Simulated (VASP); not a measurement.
Calculation: PBE GGA, VASP's PBE PAW potentials (set 64) (plane waves; VASP).

The input files of a VASP run:

**INCAR**
```
SYSTEM = Nb
PREC = Accurate
ENCUT = 400
EDIFF = 1E-6
NELM = 100
ALGO = Normal
LREAL = .FALSE.
LASPH = .TRUE.
ISMEAR = 1
SIGMA = 0.1
GGA = PE
LMAXMIX = 4
LWAVE = .FALSE.
LCHARG = .FALSE.
ISIF = 2
AMIX = 0.05
BMIX = 1.0
IMIX = 1
```

File KPOINTS:
```
K-points
0
G
14 14 14
```

**POSCAR**
```
Nb
3.3379960
 -0.4961530811   0.5000000000   0.4875071750
  0.4961530811  -0.5000000000   0.4875071750
  0.4961530811   0.5000000000  -0.4875071750
Nb
1
Cartesian
  0.0000000000   0.0000000000   0.0000000000
```

POTCAR, in this order: Nb_sv (PBE.64 set). Program: vasp_std.

Output of the run:

### OSZICAR
```
...
DAV:  12    -0.103296766427E+02    0.24647E-01   -0.43568E-03 13208   0.838E-01    0.402E+00
DAV:  13    -0.103089410900E+02    0.20736E-01   -0.36965E-03 13182   0.771E-01    0.369E+00
DAV:  14    -0.102915156438E+02    0.17425E-01   -0.31305E-03 13212   0.708E-01    0.339E+00
DAV:  15    -0.102768888962E+02    0.14627E-01   -0.26531E-03 13182   0.651E-01    0.312E+00
DAV:  16    -0.102646263424E+02    0.12263E-01   -0.22455E-03 13196   0.599E-01    0.287E+00
DAV:  17    -0.102543589708E+02    0.10267E-01   -0.19014E-03 13198   0.551E-01    0.264E+00
DAV:  18    -0.102457737342E+02    0.85852E-02   -0.16083E-03 13202   0.506E-01    0.244E+00
DAV:  19    -0.102386052676E+02    0.71685E-02   -0.13613E-03 13180   0.466E-01    0.225E+00
DAV:  20    -0.102326288807E+02    0.59764E-02   -0.11510E-03 13210   0.428E-01    0.208E+00
DAV:  21    -0.102276544434E+02    0.49744E-02   -0.97397E-04 13178   0.394E-01    0.192E+00
DAV:  22    -0.102235212591E+02    0.41332E-02   -0.82351E-04 13204   0.363E-01    0.178E+00
DAV:  23    -0.102200936452E+02    0.34276E-02   -0.69697E-04 13198   0.334E-01    0.165E+00
DAV:  24    -0.102172571308E+02    0.28365E-02   -0.58936E-04 13190   0.307E-01    0.153E+00
DAV:  25    -0.102149152534E+02    0.23419E-02   -0.49901E-04 13208   0.283E-01    0.143E+00
DAV:  26    -0.102129867846E+02    0.19285E-02   -0.42213E-04 13226   0.260E-01    0.133E+00
DAV:  27    -0.102114034053E+02    0.15834E-02   -0.35769E-04 13200   0.240E-01    0.124E+00
DAV:  28    -0.102101076923E+02    0.12957E-02   -0.30277E-04 13234   0.221E-01    0.116E+00
DAV:  29    -0.102090514338E+02    0.10563E-02   -0.25680E-04 13212   0.204E-01    0.108E+00
DAV:  30    -0.102081941766E+02    0.85726E-03   -0.21757E-04 13220   0.188E-01    0.101E+00
DAV:  31    -0.102075020302E+02    0.69215E-03   -0.18478E-04 13220   0.173E-01    0.948E-01
DAV:  32    -0.102069466079E+02    0.55542E-03   -0.15671E-04 13234   0.160E-01    0.889E-01
DAV:  33    -0.102065041667E+02    0.44244E-03   -0.13330E-04 13228   0.148E-01    0.836E-01
DAV:  34    -0.102061548722E+02    0.34929E-03   -0.11320E-04 13240   0.136E-01    0.786E-01
DAV:  35    -0.102058821632E+02    0.27271E-03   -0.96454E-05 13238   0.126E-01    0.741E-01
DAV:  36    -0.102056722349E+02    0.20993E-03   -0.82036E-05 13242   0.117E-01    0.698E-01
DAV:  37    -0.102055135934E+02    0.15864E-03   -0.70022E-05 13196   0.108E-01    0.659E-01
DAV:  38    -0.102053966899E+02    0.11690E-03   -0.59721E-05 13232   0.100E-01    0.623E-01
DAV:  39    -0.102053135808E+02    0.83109E-04   -0.51019E-05 13168   0.928E-02    0.590E-01
DAV:  40    -0.102052576996E+02    0.55881E-04   -0.43643E-05 13204   0.861E-02    0.558E-01
DAV:  41    -0.102052236094E+02    0.34090E-04   -0.37378E-05 13162   0.799E-02    0.529E-01
DAV:  42    -0.102052068169E+02    0.16793E-04   -0.32011E-05 13178   0.742E-02    0.502E-01
DAV:  43    -0.102052036283E+02    0.31886E-05   -0.27519E-05 13154   0.690E-02    0.477E-01
DAV:  44    -0.102052110115E+02   -0.73832E-05   -0.23610E-05 13126   0.642E-02    0.453E-01
DAV:  45    -0.102052264798E+02   -0.15468E-04   -0.20388E-05 13090   0.598E-02    0.430E-01
DAV:  46    -0.102052480101E+02   -0.21530E-04   -0.17510E-05 13098   0.557E-02    0.409E-01
DAV:  47    -0.102052739545E+02   -0.25944E-04   -0.15176E-05 13056   0.520E-02    0.390E-01
DAV:  48    -0.102053029869E+02   -0.29032E-04   -0.13067E-05 13064   0.485E-02    0.371E-01
DAV:  49    -0.102053340333E+02   -0.31046E-04   -0.11353E-05 13002   0.454E-02    0.353E-01
DAV:  50    -0.102053662441E+02   -0.32211E-04   -0.98206E-06 12902   0.424E-02    0.337E-01
DAV:  51    -0.102053989441E+02   -0.32700E-04   -0.85613E-06 12802   0.398E-02    0.321E-01
DAV:  52    -0.102054316026E+02   -0.32659E-04   -0.74099E-06 12528   0.372E-02    0.306E-01
DAV:  53    -0.102054637971E+02   -0.32195E-04   -0.63478E-06 11438   0.350E-02    0.292E-01
DAV:  54    -0.102054952294E+02   -0.31432E-04   -0.59608E-06 11188   0.332E-02    0.279E-01
DAV:  55    -0.102055256765E+02   -0.30447E-04   -0.51180E-06 10634   0.313E-02    0.266E-01
DAV:  56    -0.102055549654E+02   -0.29289E-04   -0.45492E-06 10242   0.294E-02    0.254E-01
DAV:  57    -0.102055829960E+02   -0.28031E-04   -0.39424E-06  9924   0.276E-02    0.242E-01
DAV:  58    -0.102056096623E+02   -0.26666E-04   -0.33075E-06  8166   0.261E-02    0.231E-01
DAV:  59    -0.102056349461E+02   -0.25284E-04   -0.35472E-06  9110   0.254E-02    0.221E-01
DAV:  60    -0.102056588485E+02   -0.23902E-04   -0.30357E-06  7632   0.239E-02    0.211E-01
DAV:  61    -0.102056813775E+02   -0.22529E-04   -0.28825E-06  7836   0.229E-02    0.202E-01
DAV:  62    -0.102057025558E+02   -0.21178E-04   -0.24256E-06  7074   0.216E-02    0.193E-01
DAV:  63    -0.102057224185E+02   -0.19863E-04   -0.23336E-06  7296   0.208E-02    0.184E-01
DAV:  64    -0.102057410146E+02   -0.18596E-04   -0.20268E-06  6654   0.194E-02    0.176E-01
DAV:  65    -0.102057583854E+02   -0.17371E-04   -0.17926E-06  6378   0.186E-02    0.168E-01
DAV:  66    -0.102057746058E+02   -0.16220E-04   -0.17128E-06  6370   0.174E-02    0.160E-01
DAV:  67    -0.102057897087E+02   -0.15103E-04   -0.13414E-06  5648   0.168E-02    0.153E-01
DAV:  68    -0.102058037582E+02   -0.14049E-04   -0.14153E-06  5692   0.165E-02    0.146E-01
DAV:  69    -0.102058168252E+02   -0.13067E-04   -0.12604E-06  5536   0.155E-02    0.140E-01
DAV:  70    -0.102058289551E+02   -0.12130E-04   -0.11460E-06  5482   0.153E-02    0.134E-01
DAV:  71    -0.102058402205E+02   -0.11265E-04   -0.11839E-06  5676   0.145E-02    0.128E-01
DAV:  72    -0.102058506659E+02   -0.10445E-04   -0.94181E-07  5064   0.137E-02    0.122E-01
DAV:  73    -0.102058603418E+02   -0.96759E-05   -0.87180E-07  5008   0.133E-02    0.117E-01
DAV:  74    -0.102058693026E+02   -0.89607E-05   -0.81152E-07  5036   0.128E-02    0.111E-01
DAV:  75    -0.102058775950E+02   -0.82924E-05   -0.73179E-07  4822   0.125E-02    0.106E-01
DAV:  76    -0.102058852665E+02   -0.76715E-05   -0.69954E-07  4716   0.123E-02    0.102E-01
DAV:  77    -0.102058923601E+02   -0.70936E-05   -0.66112E-07  4760   0.120E-02    0.971E-02
DAV:  78    -0.102058989169E+02   -0.65568E-05   -0.60929E-07  4556   0.117E-02    0.927E-02
DAV:  79    -0.102059049808E+02   -0.60639E-05   -0.61429E-07  4768   0.116E-02    0.886E-02
DAV:  80    -0.102059105838E+02   -0.56031E-05   -0.54531E-07  4528   0.111E-02    0.846E-02
DAV:  81    -0.102059157611E+02   -0.51773E-05   -0.51294E-07  4480   0.109E-02    0.808E-02
DAV:  82    -0.102059205456E+02   -0.47845E-05   -0.50355E-07  4602   0.106E-02    0.772E-02
DAV:  83    -0.102059249640E+02   -0.44185E-05   -0.44578E-07  4424   0.102E-02    0.737E-02
DAV:  84    -0.102059290455E+02   -0.40814E-05   -0.42292E-07  4408   0.995E-03    0.704E-02
DAV:  85    -0.102059328163E+02   -0.37708E-05   -0.40093E-07  4380   0.966E-03    0.673E-02
DAV:  86    -0.102059362990E+02   -0.34827E-05   -0.37459E-07  4412   0.935E-03    0.643E-02
DAV:  87    -0.102059395172E+02   -0.32182E-05   -0.35198E-07  4394   0.902E-03    0.614E-02
DAV:  88    -0.102059424904E+02   -0.29732E-05   -0.32592E-07  4382   0.872E-03    0.586E-02
DAV:  89    -0.102059452363E+02   -0.27458E-05   -0.30444E-07  4376   0.837E-03    0.560E-02
DAV:  90    -0.102059477753E+02   -0.25390E-05   -0.28037E-07  4394   0.807E-03    0.535E-02
DAV:  91    -0.102059501205E+02   -0.23453E-05   -0.26048E-07  4362   0.772E-03    0.511E-02
DAV:  92    -0.102059522891E+02   -0.21685E-05   -0.23853E-07  4364   0.744E-03    0.488E-02
DAV:  93    -0.102059542934E+02   -0.20044E-05   -0.22076E-07  4358   0.710E-03    0.466E-02
DAV:  94    -0.102059561464E+02   -0.18529E-05   -0.20137E-07  4354   0.685E-03    0.446E-02
DAV:  95    -0.102059578588E+02   -0.17124E-05   -0.18609E-07  4354   0.652E-03    0.426E-02
DAV:  96    -0.102059594428E+02   -0.15840E-05   -0.16927E-07  4346   0.629E-03    0.407E-02
DAV:  97    -0.102059609088E+02   -0.14660E-05   -0.15626E-07  4346   0.598E-03    0.388E-02
DAV:  98    -0.102059622645E+02   -0.13557E-05   -0.14189E-07  4346   0.577E-03    0.371E-02
DAV:  99    -0.102059635191E+02   -0.12546E-05   -0.13079E-07  4346   0.548E-03    0.354E-02
DAV: 100    -0.102059646790E+02   -0.11599E-05   -0.11858E-07  4352   0.528E-03
   1 F= -.10205965E+02 E0= -.10205787E+02  d E =-.531838E-03
```

### OUTCAR
```
------------------------ aborting loop EDIFF was not reached (unconverged)  ----------------------------
  FORCE on cell =-STRESS in cart. coord.  units (eV):
  Direction    XX          YY          ZZ          XY          YZ          ZX
  --------------------------------------------------------------------------------------
  Total       -0.0125492     -0.0870009      0.2320568      0.0000000      0.0000000      0.0000000
  in kB       -1.1174908     -7.7473011     20.6643054      0.0000000      0.0000000      0.0000000
  external PRESSURE =       3.9331712 kB  Pullay stress =       0.0000000 kB
  volume of cell :       17.99
      direct lattice vectors                 reciprocal lattice vectors
    -1.656157000  1.668998000  1.627297000     0.000000000  0.299580946  0.307257987
     1.656157000 -1.668998000  1.627297000     0.301903745  0.000000000  0.307257987
     1.656157000  1.668998000 -1.627297000     0.301903745  0.299580946  0.000000000
 POSITION                                       TOTAL-FORCE (eV/Angst)
 -----------------------------------------------------------------------------------
      0.00000      0.00000      0.00000        -0.000000      0.000000      0.000000
 -----------------------------------------------------------------------------------
    total drift:                                0.000000     -0.000000      0.000000
  FREE ENERGIE OF THE ION-ELECTRON SYSTEM (eV)
  ---------------------------------------------------
  free  energy   TOTEN  =       -10.2059646790 eV

  energy  without entropy=      -10.2054328406  energy(sigma->0) =      -10.20578740
```
(Selected blocks of OUTCAR.)

### stdout
```
...
DAV:  81    -0.102059157611E+02   -0.51773E-05   -0.51294E-07  4480   0.109E-02    0.808E-02
DAV:  82    -0.102059205456E+02   -0.47845E-05   -0.50355E-07  4602   0.106E-02    0.772E-02
DAV:  83    -0.102059249640E+02   -0.44185E-05   -0.44578E-07  4424   0.102E-02    0.737E-02
DAV:  84    -0.102059290455E+02   -0.40814E-05   -0.42292E-07  4408   0.995E-03    0.704E-02
DAV:  85    -0.102059328163E+02   -0.37708E-05   -0.40093E-07  4380   0.966E-03    0.673E-02
DAV:  86    -0.102059362990E+02   -0.34827E-05   -0.37459E-07  4412   0.935E-03    0.643E-02
DAV:  87    -0.102059395172E+02   -0.32182E-05   -0.35198E-07  4394   0.902E-03    0.614E-02
DAV:  88    -0.102059424904E+02   -0.29732E-05   -0.32592E-07  4382   0.872E-03    0.586E-02
DAV:  89    -0.102059452363E+02   -0.27458E-05   -0.30444E-07  4376   0.837E-03    0.560E-02
DAV:  90    -0.102059477753E+02   -0.25390E-05   -0.28037E-07  4394   0.807E-03    0.535E-02
DAV:  91    -0.102059501205E+02   -0.23453E-05   -0.26048E-07  4362   0.772E-03    0.511E-02
DAV:  92    -0.102059522891E+02   -0.21685E-05   -0.23853E-07  4364   0.744E-03    0.488E-02
DAV:  93    -0.102059542934E+02   -0.20044E-05   -0.22076E-07  4358   0.710E-03    0.466E-02
DAV:  94    -0.102059561464E+02   -0.18529E-05   -0.20137E-07  4354   0.685E-03    0.446E-02
DAV:  95    -0.102059578588E+02   -0.17124E-05   -0.18609E-07  4354   0.652E-03    0.426E-02
DAV:  96    -0.102059594428E+02   -0.15840E-05   -0.16927E-07  4346   0.629E-03    0.407E-02
DAV:  97    -0.102059609088E+02   -0.14660E-05   -0.15626E-07  4346   0.598E-03    0.388E-02
DAV:  98    -0.102059622645E+02   -0.13557E-05   -0.14189E-07  4346   0.577E-03    0.371E-02
DAV:  99    -0.102059635191E+02   -0.12546E-05   -0.13079E-07  4346   0.548E-03    0.354E-02
DAV: 100    -0.102059646790E+02   -0.11599E-05   -0.11858E-07  4352   0.528E-03

 -----------------------------------------------------------------------------
|                                                                             |
|           W    W    AA    RRRRR   N    N  II  N    N   GGGG   !!!           |
|           W    W   A  A   R    R  NN   N  II  NN   N  G    G  !!!           |
|           W    W  A    A  R    R  N N  N  II  N N  N  G       !!!           |
|           W WW W  AAAAAA  RRRRR   N  N N  II  N  N N  G  GGG   !            |
|           WW  WW  A    A  R   R   N   NN  II  N   NN  G    G                |
|           W    W  A    A  R    R  N    N  II  N    N   GGGG   !!!           |
|                                                                             |
|     The electronic self-consistency was not achieved in the given           |
|     number of steps (NELM). The forces and other quantities evaluated       |
|     might not be reliable so examine the results carefully. If you find     |
|     spurious results, we suggest increasing NELM, if you were close to      |
|     convergence or switching to a different ALGO or adjusting the           |
|     density mixing parameters otherwise.                                    |
|                                                                             |
 -----------------------------------------------------------------------------

   1 F= -.10205965E+02 E0= -.10205787E+02  d E =-.531838E-03
```

Convergence was not reached.

The compound is Nb in the bcc structure. The cell was not relaxed at this level, and it is strained from cubic to body-centred orthorhombic (Immm). The run is one of a series of settings (AMIX = 0.05, BMIX = 1.0, IMIX = 1 against the base run), some of them coarse on purpose.
